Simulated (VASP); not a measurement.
# Si (Pm-3m) in VASP: further runs, part 3 of 3

VASP 6.6.1.

## Step 7: Summary

| task | cell | cutoff (eV) | gap on the mesh (eV) | pressure (GPa) |
| --- | --- | --- | --- | --- |
| single point | a = 2.294 Å, 1 atom | 520 | none | 54.8 |
| relaxation of cell and atoms | relaxed to 55 GPa from a = 2.213 Å, 1 atom | 600 | none | 55.0 |
| relaxation of cell and atoms | relaxed to 55 GPa from a = 2.294 Å, 1 atom | 600 | none | 55.0 |

Alike in all rows: level PBE; potentials or basis VASP PAW PBE potentials, release 64 (Si); no spin polarisation; k mesh 16 × 16 × 16; smearing fermi-dirac 0.1 eV.

Caveats: the cell is relaxed towards a set pressure, so the enthalpy falls and the energy may rise (some runs).

Total energies depend on the potentials used, so only differences within one code and one set of settings carry meaning.

Time and hardware: 5 timed runs behind this took 7.5 to 32 s of wall time each (median 8.3 s), on one MPI rank of Intel Xeon 6975P-C (Granite Rapids). The hosts were shared with other jobs.
